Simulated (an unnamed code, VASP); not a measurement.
## SnTeSe in two plane-wave programs

Wanted: the spread between two codes on one cell, functional and k mesh. The cell is taken from a series of runs on this material, whose earlier steps may have relaxed, scaled, displaced or heated it; both programs get it as it stands.

Method: plane waves, with VASP 6.6.1 beside it; PBE, in the unnamed code.

## Step 1: Set-up

The cell holds 3 atoms: 1 Sn, 1 Se and 1 Te. Cell: a = 4.112 Å, b = 4.112 Å, c = 30.000 Å, α = 90.0°, β = 90.0°, γ = 120.0°. Vacuum lies along c.

As a file:

```xyz
3
Lattice="4.1124 0.0000 0.0000 -2.0562 3.5614 0.0000 0.0000 0.0000 30.0000" Properties=species:S:1:pos:R:3
Sn    0.0000    0.0000   10.0472
Se    0.0000    2.3743   11.5791
Te    2.0562    1.1871    8.2737
```

## Step 2: VASP: zone-centre phonons, PBE

Second derivatives magnify differences that forces hide, and they need a tight electronic threshold.

Lines of VASP's logs that name or quote its potential files are left out.

File INCAR:

```
SYSTEM = SnTeSe
PREC = Accurate
ENCUT = 500
EDIFF = 1E-08
NELM = 120
ISMEAR = 1
SIGMA = 0.2
LREAL = .FALSE.
ALGO = Normal
GGA = PE
NBANDS = 19
LORBIT = 11
LWAVE = .FALSE.
LCHARG = .FALSE.
ISIF = 2
IBRION = 8
LASPH = .TRUE.
GGA_COMPAT = .FALSE.
NELMDL = -8
KPAR = 2
```

File POSCAR:

```
SnTeSe
1.0
    4.1123906471      0.0000000000      0.0000000000
   -2.0561953235      3.5614347707      0.0000000000
    0.0000000000      0.0000000000     30.0000000000
Sn Se Te
1 1 1
Direct
    0.0000000000      0.0000000000      0.3349077487
    0.3333333333      0.6666666667      0.3859705600
    0.6666666667      0.3333333333      0.2757883578
```

File KPOINTS:

```
Automatic mesh
0
Gamma
12 12 1
0 0 0
```

PAW data sets: Sn_d, Se and Te (PBE family, release 64).

Command:

```
$ mpirun -np 2 vasp_std
```

Numbers of over 12 decimals in the logs are rounded to 6 here.

Log:

```text
[banner, memory and clock lines left out]
running    2 mpi-ranks, on    1 nodes
 distrk:  each k-point on    1 cores,    2 groups
 distr:  one band on    1 cores,    1 groups

 POSCAR found type information on POSCAR SnSeTe
 POSCAR found :  3 types and       3 ions
 LDA part: xc-table for (Slater+PW92), standard interpolation
 POSCAR, INCAR and KPOINTS ok, starting setup
 FFT: planning ... GRIDC
 FFT: planning ... GRID_SOFT
 FFT: planning ... GRID
 WAVECAR not read
 entering main loop
       N       E                     dE             d eps       ncg     rms          rms(c)
DAV:   1     0.164629441560E+03    0.16463E+03   -0.98615E+03   874   0.955E+02
DAV:   2     0.746997036500E+01   -0.15716E+03   -0.15373E+03   959   0.207E+02
DAV:   3    -0.106868936446E+02   -0.18157E+02   -0.18066E+02   954   0.808E+01
DAV:   4    -0.111712835080E+02   -0.48439E+00   -0.48361E+00  1015   0.159E+01
DAV:   5    -0.111844502428E+02   -0.13167E-01   -0.13166E-01  1089   0.239E+00
DAV:   6    -0.111845825556E+02   -0.13231E-03   -0.13231E-03  1050   0.216E-01
DAV:   7    -0.111845881194E+02   -0.55638E-05   -0.55640E-05  1125   0.389E-02
DAV:   8    -0.111845882044E+02   -0.85006E-07   -0.84809E-07  1039   0.492E-03    0.539E+00
DAV:   9    -0.109788502604E+02    0.20574E+00   -0.68360E-01   933   0.650E+00    0.331E+00
DAV:  10    -0.109755564081E+02    0.32939E-02   -0.27883E-01   789   0.309E+00    0.869E-01
DAV:  11    -0.109710461673E+02    0.45102E-02   -0.49580E-02   929   0.131E+00    0.319E-01
DAV:  12    -0.109704197695E+02    0.62640E-03   -0.41146E-03   891   0.493E-01    0.215E-01
DAV:  13    -0.109705309672E+02   -0.11120E-03   -0.15575E-03   871   0.188E-01    0.704E-02
DAV:  14    -0.109705215207E+02    0.94465E-05   -0.41313E-04   936   0.987E-02    0.270E-02
[...]
DAV:  24    -0.109706846169E+02   -0.17670E-05   -0.32685E-08   734   0.510E-04    0.155E-04
DAV:  25    -0.109706849736E+02   -0.35665E-06   -0.22517E-09   824   0.224E-04    0.125E-04
DAV:  26    -0.109706853400E+02   -0.36647E-06   -0.12711E-09   752   0.173E-04    0.739E-05
DAV:  27    -0.109706855379E+02   -0.19787E-06    0.31928E-10   702   0.958E-05    0.491E-05
DAV:  28    -0.109706856262E+02   -0.88310E-07    0.85450E-10   703   0.629E-05    0.238E-05
DAV:  29    -0.109706856752E+02   -0.49019E-07    0.10359E-09   736   0.512E-05    0.810E-06
DAV:  30    -0.109706856886E+02   -0.13403E-07    0.13051E-09   711   0.276E-05    0.113E-05
DAV:  31    -0.109706856928E+02   -0.41919E-08    0.13659E-09   629   0.144E-05
   1 F= -.10970686E+02 E0= -.10971191E+02  d E =0.151586E-02
 Linear response reoptimize wavefunctions to high precision
DAV:   1    -0.109706856959E+02   -0.30664E-08    0.13453E-09   707   0.123E-05
DAV:   2    -0.109706856958E+02    0.72760E-10    0.13620E-09   529   0.471E-06
DAV:   3    -0.109706856959E+02   -0.58208E-10    0.13633E-09   490   0.242E-06
 Linear response DOF=           6
 Linear response progress:
  Degree of freedom:   1/  6
       N       E                     dE             d eps       ncg     rms          rms(c)
RMM:   1    -0.210516630650E+00   -0.21052E+00    0.57549E-01  3322   0.123E+01
RMM:   2    -0.215909671470E+00   -0.53930E-02   -0.14749E-02  5099   0.857E-01    0.803E-02
RMM:   3    -0.215797540353E+00    0.11213E-03   -0.12462E-03  5540   0.244E-01    0.421E-02
RMM:   4    -0.215573005575E+00    0.22453E-03   -0.13078E-04  5738   0.803E-02    0.206E-02
RMM:   5    -0.215453177010E+00    0.11983E-03   -0.22655E-05  5572   0.340E-02    0.554E-03
RMM:   6    -0.215453726758E+00   -0.54975E-06   -0.29622E-06  6277   0.130E-02    0.284E-03
RMM:   7    -0.215463758471E+00   -0.10032E-04   -0.52828E-07  5954   0.499E-03    0.403E-04
RMM:   8    -0.215462899326E+00    0.85914E-06   -0.18827E-07  6333   0.200E-03    0.267E-04
RMM:   9    -0.215464673108E+00   -0.17738E-05   -0.21741E-09  6036   0.889E-04    0.332E-05
RMM:  10    -0.215464836264E+00   -0.16316E-06   -0.31483E-08  6546   0.403E-04    0.151E-05
RMM:  11    -0.215464845371E+00   -0.91069E-08   -0.29189E-08  6269   0.191E-04    0.135E-05
 first order change of Fermi-energy  -0.32924E-04
 force on displaced ion       1 direction 1 :  -3.063  -0.000  -0.000
 Linear response progress:
  Degree of freedom:   2/  6
       N       E                     dE             d eps       ncg     rms          rms(c)
RMM:   1    -0.233140788676E+00   -0.23314E+00    0.61712E-01   859   0.127E+01
RMM:   2    -0.237487200951E+00   -0.43464E-02   -0.16707E-02  1310   0.887E-01    0.112E-01
RMM:   3    -0.236653971057E+00    0.83323E-03   -0.17845E-03  1459   0.271E-01    0.719E-02
RMM:   4    -0.236259688714E+00    0.39428E-03   -0.23179E-04  1430   0.101E-01    0.423E-02
RMM:   5    -0.235838112804E+00    0.42158E-03   -0.91655E-05  1460   0.613E-02    0.130E-02
RMM:   6    -0.235800557918E+00    0.37555E-04   -0.12457E-05  1554   0.238E-02    0.667E-03
RMM:   7    -0.235859559204E+00   -0.59001E-04   -0.27893E-06  1501   0.105E-02    0.140E-03
RMM:   8    -0.235854677642E+00    0.48816E-05   -0.45677E-07  1536   0.477E-03    0.113E-03
RMM:   9    -0.235858493136E+00   -0.38155E-05   -0.22028E-07  1525   0.216E-03    0.506E-04
RMM:  10    -0.235861197425E+00   -0.27043E-05   -0.86737E-08  1573   0.105E-03    0.215E-04
RMM:  11    -0.235864961532E+00   -0.37641E-05    0.59711E-08  1466   0.787E-04    0.144E-04
[...]
RMM:  18    -0.235863812545E+00   -0.90616E-08    0.78304E-09  1580   0.145E-05    0.136E-06
 first order change of Fermi-energy   0.14164E+01
 force on displaced ion       1 direction 3 :   0.000  -0.000 -10.454
 Linear response progress:
  Degree of freedom:   3/  6
       N       E                     dE             d eps       ncg     rms          rms(c)
RMM:   1    -0.809005163157E-01   -0.80901E-01    0.83524E-02  6443   0.134E+00
RMM:   2    -0.801695609453E-01    0.73096E-03   -0.25973E-03  4807   0.250E-01    0.857E-02
RMM:   3    -0.803430707541E-01   -0.17351E-03   -0.17602E-04  5393   0.728E-02    0.448E-02
RMM:   4    -0.806094406777E-01   -0.26637E-03   -0.60564E-05  5450   0.437E-02    0.730E-03
RMM:   5    -0.806265144144E-01   -0.17074E-04   -0.48768E-06  5831   0.134E-02    0.333E-03
RMM:   6    -0.806227755790E-01    0.37388E-05   -0.50346E-07  5739   0.343E-03    0.121E-03
RMM:   7    -0.806284113493E-01   -0.56358E-05    0.66553E-08  5752   0.131E-03    0.377E-04
RMM:   8    -0.806302531255E-01   -0.18418E-05    0.11082E-07  5842   0.495E-04    0.703E-05
RMM:   9    -0.806300969827E-01    0.15614E-06    0.17432E-07  6051   0.194E-04    0.148E-05
RMM:  10    -0.806301318491E-01   -0.34866E-07   -0.84267E-08  6440   0.600E-05    0.951E-06
RMM:  11    -0.806301742146E-01   -0.42365E-07    0.47153E-08  5763   0.204E-05    0.447E-06
RMM:  12    -0.806301975699E-01   -0.23355E-07    0.23192E-08  5987   0.838E-06    0.160E-06
RMM:  13    -0.806301974327E-01    0.13716E-09    0.20156E-09  5251   0.293E-06    0.653E-07
 first order change of Fermi-energy   0.52927E-04
 force on displaced ion       2 direction 1 :  -1.770  -0.001  -0.000
 Linear response progress:
  Degree of freedom:   4/  6
       N       E                     dE             d eps       ncg     rms          rms(c)
RMM:   1    -0.110032028697E+00   -0.11003E+00    0.82939E-02  1621   0.137E+00
RMM:   2    -0.108674844190E+00    0.13572E-02   -0.23832E-03  1289   0.233E-01    0.767E-02
RMM:   3    -0.108456481102E+00    0.21836E-03   -0.22665E-04  1405   0.793E-02    0.393E-02
RMM:   4    -0.108418712391E+00    0.37769E-04   -0.53568E-05  1402   0.370E-02    0.237E-02
RMM:   5    -0.108400702792E+00    0.18010E-04   -0.27329E-05  1392   0.278E-02    0.823E-03
RMM:   6    -0.108397677800E+00    0.30250E-05   -0.23239E-06  1460   0.924E-03    0.381E-03
RMM:   7    -0.108396225766E+00    0.14520E-05   -0.50323E-07  1380   0.385E-03    0.802E-04
RMM:   8    -0.108397850176E+00   -0.16244E-05   -0.19771E-08  1359   0.137E-03    0.434E-04
RMM:   9    -0.108399471146E+00   -0.16210E-05   -0.71383E-08  1408   0.925E-04    0.204E-04
RMM:  10    -0.108400021268E+00   -0.55012E-06   -0.96078E-08  1499   0.422E-04    0.973E-05
RMM:  11    -0.108401814680E+00   -0.17934E-05    0.12622E-08  1399   0.539E-04    0.859E-05
RMM:  12    -0.108402307692E+00   -0.49301E-06   -0.50469E-07  1427   0.249E-04    0.333E-05
RMM:  13    -0.108402615116E+00   -0.30742E-06   -0.52487E-07  1436   0.182E-04    0.269E-05
RMM:  14    -0.108402556287E+00    0.58829E-07    0.14831E-07  1457   0.988E-05    0.947E-06
RMM:  15    -0.108402569921E+00   -0.13634E-07   -0.16907E-07  1476   0.489E-05    0.690E-06
RMM:  16    -0.108402600335E+00   -0.30414E-07    0.21536E-08  1447   0.386E-05    0.368E-06
RMM:  17    -0.108402600074E+00    0.26109E-09    0.98589E-08  1502   0.187E-05    0.164E-06
 first order change of Fermi-energy  -0.21401E+00
 force on displaced ion       2 direction 3 :  -0.000   0.000  -6.548
 Linear response progress:
  Degree of freedom:   5/  6
       N       E                     dE             d eps       ncg     rms          rms(c)
RMM:   1    -0.445565746872E-01   -0.44557E-01    0.34191E-02  6342   0.890E-01
RMM:   2    -0.443495626238E-01    0.20701E-03   -0.20907E-03  5031   0.230E-01    0.649E-02
RMM:   3    -0.444662729570E-01   -0.11671E-03   -0.15271E-04  5479   0.695E-02    0.440E-02
RMM:   4    -0.445937831146E-01   -0.12751E-03   -0.22481E-05  5595   0.288E-02    0.146E-02
RMM:   5    -0.446542579812E-01   -0.60475E-04   -0.27761E-06  5801   0.111E-02    0.322E-03
RMM:   6    -0.446569763947E-01   -0.27184E-05   -0.38255E-07  5628   0.397E-03    0.564E-04
RMM:   7    -0.446587888816E-01   -0.18125E-05   -0.25605E-07  5818   0.107E-03    0.230E-04
RMM:   8    -0.446596050066E-01   -0.81613E-06   -0.41135E-08  5591   0.404E-04    0.457E-05
RMM:   9    -0.446596225045E-01   -0.17498E-07    0.37260E-08  6359   0.137E-04    0.208E-05
RMM:  10    -0.446595958703E-01    0.26634E-07   -0.59896E-08  5746   0.461E-05    0.879E-06
RMM:  11    -0.446596167031E-01   -0.20833E-07   -0.49607E-08  6065   0.159E-05    0.419E-06
RMM:  12    -0.446596462301E-01   -0.29527E-07   -0.24500E-09  5746   0.702E-06    0.101E-06
RMM:  13    -0.446596470614E-01   -0.83131E-09    0.68410E-09  5136   0.281E-06    0.401E-07
 first order change of Fermi-energy  -0.41571E-04
 force on displaced ion       3 direction 1 :  -1.876  -0.000   0.000
 Linear response progress:
  Degree of freedom:   6/  6
       N       E                     dE             d eps       ncg     rms          rms(c)
RMM:   1    -0.738200878637E-01   -0.73820E-01    0.45570E-02  1614   0.974E-01
RMM:   2    -0.733529944937E-01    0.46709E-03   -0.19811E-03  1363   0.215E-01    0.887E-02
RMM:   3    -0.731511533249E-01    0.20184E-03   -0.23863E-04  1412   0.770E-02    0.557E-02
RMM:   4    -0.731596628158E-01   -0.85095E-05   -0.44243E-05  1359   0.314E-02    0.336E-02
RMM:   5    -0.731395584325E-01    0.20104E-04   -0.16600E-05  1390   0.218E-02    0.104E-02
RMM:   6    -0.731394880376E-01    0.70395E-07   -0.12382E-06  1397   0.721E-03    0.710E-03
RMM:   7    -0.731397850901E-01   -0.29705E-06   -0.49567E-07  1375   0.426E-03    0.198E-03
RMM:   8    -0.731406348156E-01   -0.84973E-06   -0.43366E-09  1386   0.143E-03    0.602E-04
RMM:   9    -0.731431534050E-01   -0.25186E-05   -0.47957E-08  1443   0.983E-04    0.410E-04
RMM:  10    -0.731441156853E-01   -0.96228E-06    0.56990E-08  1527   0.406E-04    0.266E-04
RMM:  11    -0.731459407073E-01   -0.18250E-05   -0.25885E-07  1444   0.542E-04    0.132E-04
RMM:  12    -0.731460208838E-01   -0.80177E-07   -0.34571E-07  1541   0.165E-04    0.587E-05
RMM:  13    -0.731463372115E-01   -0.31633E-06    0.36114E-08  1491   0.240E-04    0.287E-05
RMM:  14    -0.731463396304E-01   -0.24189E-08    0.69426E-08  1485   0.689E-05    0.275E-05
 first order change of Fermi-energy  -0.12010E+01
 force on displaced ion       3 direction 3 :   0.000  -0.000  -5.401
 Linear response finished
```

Parts of OUTCAR (step 2):

```text
ion  position               nearest neighbor table
   1  0.000  0.000  0.335-   2 2.83   2 2.83   2 2.83   3 2.96   3 2.96   3 2.96
   2  0.333  0.667  0.386-   1 2.83   1 2.83   1 2.83
   3  0.667  0.333  0.276-   1 2.96   1 2.96   1 2.96

  LATTYP: Found a hexagonal cell.
 ALAT       =     4.1123906471
 C/A-ratio  =     7.2950268042

 Subroutine GETGRP returns: Found  6 space group operations
 (whereof  6 operations were pure point group operations)

The static configuration has the point symmetry C_3v.

 Found     19 irreducible k-points:

   k-points           NKPTS =     19   k-points in BZ     NKDIM =     19   number of bands    NBANDS=     19

   dimension x,y,z NGX =    30 NGY =   30 NGZ =  224
   dimension x,y,z NGXF=    60 NGYF=   60 NGZF=  448

   ENCUT  =  500.0 eV  36.75 Ry    6.06 a.u.   7.50  7.50 54.70*2*pi/ulx,y,z

   NELECT =      26.0000    total number of electrons

 k-points in reciprocal lattice and weights: Automatic mesh
   0.00000000  0.00000000  0.00000000       0.007
   0.08333333  0.00000000  0.00000000       0.042
   0.16666667  0.00000000  0.00000000       0.042
   0.25000000  0.00000000  0.00000000       0.042
   0.33333333 -0.00000000  0.00000000       0.042
   0.41666667  0.00000000  0.00000000       0.042
   0.50000000  0.00000000  0.00000000       0.021
   0.08333333  0.08333333  0.00000000       0.042
   0.16666667  0.08333333  0.00000000       0.083
[...]
0.33333333  0.25000000  0.00000000       0.083
   0.33333333  0.33333333  0.00000000       0.014

 average (electrostatic) potential at core
       1-110.5352       2 -61.2357       3 -97.1420

  Total       -1.3657079     -1.3657079      0.0227991     -0.0000000     -0.0000000      0.0000000
  in kB       -4.9799822     -4.9799822      0.0831356     -0.0000000     -0.0000000      0.0000000
  external PRESSURE =      -3.2922763 kB  Pullay stress =       0.0000000 kB

  energy-cutoff  :      500.00
  volume of cell :      439.38
      direct lattice vectors                 reciprocal lattice vectors
     4.112390647  0.000000000  0.000000000     0.243167560  0.140392856  0.000000000
    -2.056195323  3.561434771  0.000000000     0.000000000  0.280785713  0.000000000
     0.000000000  0.000000000 30.000000000     0.000000000  0.000000000  0.033333333

 POSITION                                       TOTAL-FORCE (eV/Angst)
 -----------------------------------------------------------------------------------
      0.00000      0.00000     10.04723         0.000000     -0.000000     -0.007440
     -0.00000      2.37429     11.57912        -0.000000      0.000000      0.014024
      2.05620      1.18714      8.27365         0.000000      0.000000     -0.006585
 -----------------------------------------------------------------------------------
    total drift:                               -0.000000     -0.000000     -0.000217

 Eigenvectors and eigenvalues of the dynamical matrix
 ----------------------------------------------------

   1 f  =    6.053608 THz    38.035941 2PiTHz  201.926629 cm-1    25.035700 meV
             X         Y         Z           dx          dy          dz
      0.000000  0.000000 10.047232    -0.000000    0.000000   -0.742117
     -0.000000  2.374290 11.579117     0.000000    0.000000    0.635756
      2.056195  1.187145  8.273651    -0.000000    0.000000    0.212314

   2 f  =    3.935760 THz    24.729109 2PiTHz  131.282820 cm-1    16.276988 meV
             X         Y         Z           dx          dy          dz
      0.000000  0.000000 10.047232     0.000000   -0.000000    0.294171
     -0.000000  2.374290 11.579117     0.000000   -0.000000    0.593553
      2.056195  1.187145  8.273651     0.000000    0.000000   -0.749105

   3 f  =    3.187954 THz    20.030503 2PiTHz  106.338686 cm-1    13.184311 meV
             X         Y         Z           dx          dy          dz
      0.000000  0.000000 10.047232     0.402412    0.661350    0.000000
     -0.000000  2.374290 11.579117    -0.290359   -0.477194   -0.000000
      2.056195  1.187145  8.273651    -0.154776   -0.254368    0.000000

   4 f  =    3.187954 THz    20.030503 2PiTHz  106.338686 cm-1    13.184311 meV
             X         Y         Z           dx          dy          dz
      0.000000  0.000000 10.047232     0.661350   -0.402412   -0.000000
     -0.000000  2.374290 11.579117    -0.477194    0.290359   -0.000000
      2.056195  1.187145  8.273651    -0.254368    0.154776    0.000000

   5 f  =    2.284108 THz    14.351472 2PiTHz   76.189632 cm-1     9.446306 meV
             X         Y         Z           dx          dy          dz
      0.000000  0.000000 10.047232     0.105853    0.173958    0.000000
     -0.000000  2.374290 11.579117     0.345765    0.568229    0.000000
      2.056195  1.187145  8.273651    -0.373440   -0.613710    0.000000

   6 f  =    2.284108 THz    14.351472 2PiTHz   76.189632 cm-1     9.446306 meV
             X         Y         Z           dx          dy          dz
      0.000000  0.000000 10.047232     0.173958   -0.105853   -0.000000
     -0.000000  2.374290 11.579117     0.568229   -0.345765   -0.000000
      2.056195  1.187145  8.273651    -0.613710    0.373440    0.000000

   7 f/i=    0.013335 THz     0.083786 2PiTHz    0.444804 cm-1     0.055149 meV
             X         Y         Z           dx          dy          dz
      0.000000  0.000000 10.047232     0.000000   -0.000000    0.602268
     -0.000000  2.374290 11.579117     0.000000   -0.000000    0.493467
      2.056195  1.187145  8.273651     0.000000    0.000000    0.627506

   8 f/i=    0.019123 THz     0.120154 2PiTHz    0.637881 cm-1     0.079087 meV
             X         Y         Z           dx          dy          dz
      0.000000  0.000000 10.047232     0.516939   -0.303297    0.000000
     -0.000000  2.374290 11.579117     0.427389   -0.250757    0.000000
      2.056195  1.187145  8.273651     0.542244   -0.318144    0.000000

   9 f/i=    0.019123 THz     0.120154 2PiTHz    0.637881 cm-1     0.079087 meV
             X         Y         Z           dx          dy          dz
      0.000000  0.000000 10.047232     0.303297    0.516939   -0.000000
     -0.000000  2.374290 11.579117     0.250757    0.427389   -0.000000
      2.056195  1.187145  8.273651     0.318144    0.542244    0.000000

 ELASTIC MODULI CONTR FROM IONIC RELAXATION (kBar)
 Direction    XX          YY          ZZ          XY          YZ          ZX
 --------------------------------------------------------------------------------
 XX         -36.5923    -25.3578    -62.7202     -0.0000      4.1809      0.0000
 YY         -25.3578    -36.5923    -62.7202     -0.0000     -4.1809     -0.0000
 ZZ         -62.7202    -62.7202   -131.3857     -0.0000     -0.0000     -0.0000
 XY          -0.0000     -0.0000     -0.0000     -5.6173     -0.0000      8.3070
 YZ           4.1809     -4.1809     -0.0000     -0.0000    -20.6496     -0.0000
 ZX           0.0000     -0.0000     -0.0000      8.3070     -0.0000    -64.4418
 --------------------------------------------------------------------------------
```

Energies printed during the response cycles are not total energies of the cell. The gap is under twice the smearing width, so the edge states are partly filled and the run can't tell a small gap from a semimetal. Methfessel-Paxton smearing is not meant for a cell with a gap.

[end of part 1 of 2]

[Lines on the potential files, build, host, timing and source positions are cut from VASP's logs without a mark.]

[Logs are printed without paths, hosts, clocks, repeated set-up lines and the standing remarks that a program may print on its own settings, such as how far it seeks lower states.]

[Hosts, paths, dates, database ids (printed as entryN), source tags and the programs' standing remarks are cut or masked in the printed files.]

[VASP runs that did not converge can be left out without a line of their own.]
